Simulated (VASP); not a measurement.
Computed with PBEsol GGA, VASP's PBE PAW potentials (set 64) (plane waves; VASP).

A VASP calculation is set up with these files.

File POSCAR:
```
Cs(111) slab
1.0
  8.4913581198   0.0000000000   0.0000000000
 -4.2456785677   7.3537318947   0.0000000000
  0.0000000000   0.0000000000  25.1644111227
Cs
6
Cartesian
 -0.0000039175   4.9024903810   8.2489694593
  0.0000000000   0.0000000000   9.9822689330
  4.2456834696   2.4512415137  11.7155684067
 -0.0000039175   4.9024903810  13.4488427160
  0.0000000000   0.0000000000  15.1821421897
  4.2456834696   2.4512415137  16.9154416634
```

**KPOINTS**
```
Automatic mesh
0
Gamma
4 4 1
0 0 0
```

**INCAR**
```
SYSTEM=Cs(111) slab
PREC=Normal; ENCUT=400; LREAL=.False.
LASPH=.True.
EDIFF=1E-5; NELM=100; NELMIN=4
ALGO=Normal; LMAXMIX=4
ISMEAR=1; SIGMA=0.1
GGA=PS
IBRION=2; NSW=50; ISIF=2
EDIFFG=-0.03
LWAVE=.True.; LCHARG=.False.
DIPOL=0.5 0.5 0.5
LDIPOL=.True.; IDIPOL=3
```

POTCAR, in this order: Cs_sv (PBE.64 set). Program: vasp_std.

Output

File OSZICAR:
```
       N       E                     dE             d eps       ncg     rms          rms(c)
DAV:   1     0.456249979104E+03    0.45625E+03   -0.13905E+04   304   0.885E+02
DAV:   2     0.937871266217E+02   -0.36246E+03   -0.35982E+03   416   0.186E+02
DAV:   3    -0.530279397892E+00   -0.94317E+02   -0.94059E+02   304   0.931E+01
DAV:   4    -0.525298823127E+01   -0.47227E+01   -0.47219E+01   312   0.267E+01
DAV:   5    -0.529942876048E+01   -0.46441E-01   -0.46439E-01   320   0.281E+00    0.818E-01
DAV:   6    -0.502010889212E+01    0.27932E+00   -0.58346E-01   312   0.179E+00    0.515E-01
DAV:   7    -0.490786631024E+01    0.11224E+00   -0.97427E-01   320   0.172E+00    0.311E-01
DAV:   8    -0.491485974679E+01   -0.69934E-02   -0.19086E-01   288   0.943E-01    0.185E-01
DAV:   9    -0.490273136947E+01    0.12128E-01   -0.13591E-01   296   0.567E-01    0.125E-01
DAV:  10    -0.490307778369E+01   -0.34641E-03   -0.17070E-02   304   0.204E-01    0.589E-02
DAV:  11    -0.490608644044E+01   -0.30087E-02   -0.65133E-03   280   0.170E-01    0.363E-02
DAV:  12    -0.490651319322E+01   -0.42675E-03   -0.14060E-03   296   0.661E-02    0.206E-02
DAV:  13    -0.490734377208E+01   -0.83058E-03   -0.12569E-03   264   0.514E-02    0.151E-02
DAV:  14    -0.490741828727E+01   -0.74515E-04   -0.51479E-04   240   0.232E-02    0.113E-02
DAV:  15    -0.490745247360E+01   -0.34186E-04   -0.15558E-04   288   0.283E-02    0.472E-03
DAV:  16    -0.490748372932E+01   -0.31256E-04   -0.48776E-05   184   0.132E-02    0.462E-03
DAV:  17    -0.490754889305E+01   -0.65164E-04   -0.22405E-05   168   0.954E-03    0.211E-03
DAV:  18    -0.490760668291E+01   -0.57790E-04   -0.21202E-05   160   0.734E-03    0.141E-03
DAV:  19    -0.490762133821E+01   -0.14655E-04   -0.27714E-06   208   0.306E-03    0.823E-04
DAV:  20    -0.490763258835E+01   -0.11250E-04   -0.77553E-07   160   0.207E-03    0.329E-04
DAV:  21    -0.490763594291E+01   -0.33546E-05   -0.19136E-07   168   0.910E-04
   1 F= -.49076359E+01 E0= -.49068306E+01  d E =-.490764E+01
       N       E                     dE             d eps       ncg     rms          rms(c)
DAV:   1    -0.490805687036E+01   -0.42428E-03   -0.52439E-02   256   0.893E-01    0.205E-02
DAV:   2    -0.490817112418E+01   -0.11425E-03   -0.12256E-03   264   0.141E-01    0.101E-02
DAV:   3    -0.490817069228E+01    0.43190E-06   -0.14191E-05   216   0.156E-02    0.723E-03
DAV:   4    -0.490816950680E+01    0.11855E-05   -0.42311E-06   128   0.985E-03
   2 F= -.49081695E+01 E0= -.49073684E+01  d E =-.533564E-03
       N       E                     dE             d eps       ncg     rms          rms(c)
DAV:   1    -0.490872734809E+01   -0.55666E-03   -0.47123E-01   256   0.268E+00    0.606E-02
DAV:   2    -0.490975343225E+01   -0.10261E-02   -0.11020E-02   264   0.424E-01    0.310E-02
DAV:   3    -0.490974995099E+01    0.34813E-05   -0.13484E-04   312   0.468E-02    0.217E-02
DAV:   4    -0.490973941596E+01    0.10535E-04   -0.25517E-05   240   0.229E-02    0.122E-02
DAV:   5    -0.490973838940E+01    0.10266E-05   -0.11238E-05   152   0.138E-02
   3 F= -.49097384E+01 E0= -.49089526E+01  d E =-.210245E-02
       N       E                     dE             d eps       ncg     rms          rms(c)
DAV:   1    -0.490873854235E+01    0.10009E-02   -0.18853E+00   256   0.536E+00    0.122E-01
DAV:   2    -0.491284514161E+01   -0.41066E-02   -0.44233E-02   264   0.848E-01    0.613E-02
DAV:   3    -0.491283182197E+01    0.13320E-04   -0.53979E-04   312   0.938E-02    0.428E-02
DAV:   4    -0.491279126781E+01    0.40554E-04   -0.10137E-04   312   0.451E-02    0.240E-02
DAV:   5    -0.491278753096E+01    0.37369E-05   -0.39779E-05   232   0.251E-02
   4 F= -.49127875E+01 E0= -.49120279E+01  d E =-.515159E-02
       N       E                     dE             d eps       ncg     rms          rms(c)
DAV:   1    -0.490248419267E+01    0.10307E-01   -0.75343E+00   256   0.107E+01    0.246E-01
DAV:   2    -0.491898557488E+01   -0.16501E-01   -0.17781E-01   264   0.170E+00    0.123E-01
DAV:   3    -0.491893139517E+01    0.54180E-04   -0.21693E-03   312   0.188E-01    0.862E-02
DAV:   4    -0.491877002492E+01    0.16137E-03   -0.38530E-04   312   0.877E-02    0.494E-02
DAV:   5    -0.491875101815E+01    0.19007E-04   -0.15653E-04   304   0.498E-02    0.227E-02
DAV:   6    -0.491875515421E+01   -0.41361E-05   -0.24995E-05   248   0.224E-02
   5 F= -.49187552E+01 E0= -.49180267E+01  d E =-.111192E-01
       N       E                     dE             d eps       ncg     rms          rms(c)
DAV:   1    -0.486239299330E+01    0.56358E-01   -0.30079E+01   256   0.214E+01    0.506E-01
DAV:   2    -0.492996668543E+01   -0.67574E-01   -0.72842E-01   264   0.346E+00    0.246E-01
DAV:   3    -0.492969734876E+01    0.26934E-03   -0.88715E-03   312   0.383E-01    0.173E-01
DAV:   4    -0.492905869566E+01    0.63865E-03   -0.13726E-03   312   0.164E-01    0.104E-01
DAV:   5    -0.492894854310E+01    0.11015E-03   -0.50931E-04   320   0.905E-02    0.537E-02
DAV:   6    -0.492894070433E+01    0.78388E-05   -0.17682E-04   312   0.594E-02    0.182E-02
DAV:   7    -0.492895798619E+01   -0.17282E-04   -0.44270E-05   240   0.267E-02    0.805E-03
DAV:   8    -0.492896174434E+01   -0.37581E-05   -0.14295E-05   216   0.164E-02
   6 F= -.49289617E+01 E0= -.49282353E+01  d E =-.213258E-01
       N       E                     dE             d eps       ncg     rms          rms(c)
DAV:   1    -0.465391145605E+01    0.27505E+00   -0.11861E+02   256   0.423E+01    0.108E+00
DAV:   2    -0.494672761594E+01   -0.29282E+00   -0.31747E+00   264   0.727E+00    0.523E-01
DAV:   3    -0.494515966982E+01    0.15679E-02   -0.38416E-02   312   0.819E-01    0.379E-01
DAV:   4    -0.494233615234E+01    0.28235E-02   -0.53397E-03   312   0.320E-01    0.237E-01
DAV:   5    -0.494171595526E+01    0.62020E-03   -0.16131E-03   320   0.162E-01    0.139E-01
DAV:   6    -0.494145137542E+01    0.26458E-03   -0.12751E-03   304   0.157E-01    0.399E-02
DAV:   7    -0.494151930347E+01   -0.67928E-04   -0.32605E-04   288   0.726E-02    0.187E-02
DAV:   8    -0.494152760392E+01   -0.83005E-05   -0.50302E-05   304   0.315E-02
   7 F= -.49415276E+01 E0= -.49407682E+01  d E =-.338917E-01
```

File OUTCAR:
```
------------------------ aborting loop because EDIFF is reached ----------------------------------------
  FORCE on cell =-STRESS in cart. coord.  units (eV):
  Direction    XX          YY          ZZ          XY          YZ          ZX
  --------------------------------------------------------------------------------------
  Total        0.0045276      0.0045276     -0.2369042      0.0000000      0.0000000     -0.0000000
  in kB        0.0046165      0.0046165     -0.2415526      0.0000000      0.0000000     -0.0000000
  external PRESSURE =      -0.0774399 kB  Pullay stress =       0.0000000 kB
  volume of cell :     1571.35
      direct lattice vectors                 reciprocal lattice vectors
     8.491358120  0.000000000  0.000000000     0.117766791  0.067992680  0.000000000
    -4.245678568  7.353731895  0.000000000     0.000000000  0.135985376  0.000000000
     0.000000000  0.000000000 25.164411123     0.000000000  0.000000000  0.039738661
 POSITION                                       TOTAL-FORCE (eV/Angst)
 -----------------------------------------------------------------------------------
     -0.00000      4.90249      8.50053         0.000000      0.000000      0.028197
      0.00000      0.00000     10.09783        -0.000000      0.000000     -0.006322
      4.24568      2.45124     11.52189        -0.000000      0.000000     -0.010580
     -0.00000      4.90249     13.64252         0.000000     -0.000000      0.010580
     -0.00000      0.00000     15.06658        -0.000000      0.000000      0.006322
      4.24568      2.45124     16.66389        -0.000000     -0.000000     -0.028197
 -----------------------------------------------------------------------------------
    total drift:                               -0.000000      0.000000      0.000000
  FREE ENERGIE OF THE ION-ELECTRON SYSTEM (eV)
  ---------------------------------------------------
  free  energy   TOTEN  =        -4.9415276039 eV

  energy  without entropy=       -4.9392494855  energy(sigma->0) =       -4.94076823

 reached required accuracy - stopping structural energy minimisation
```
(Selected blocks of OUTCAR.)

### CONTCAR
```
Cs(111) slab
   1.00000000000000
     8.4913581197999992    0.0000000000000000    0.0000000000000000
    -4.2456785676999997    7.3537318947000001    0.0000000000000000
     0.0000000000000000    0.0000000000000000   25.1644111226999989
  Cs
     6
Direct
     0.3333330000000032    0.6666669999999968    0.3377995018932952
     0.0000000000000000    0.0000000000000000    0.4012742351958340
     0.6666669999999968    0.3333330000000032    0.4578646257791382
     0.3333330000000032    0.6666669999999968    0.5421353742208619
     0.0000000000000000    0.0000000000000000    0.5987257648041661
     0.6666669999999968    0.3333330000000032    0.6622004981067048
```

The cell is a thin slab with vacuum, built from Cs (bcc): (111) face. Caesium is so soft that the largest force was only 0.056 eV/Å at the start, so the threshold of 0.03 eV/Å stops the relaxation early: the outermost layers are still pulled inward and the energy is still falling. The final positions are partly relaxed, not the minimum.
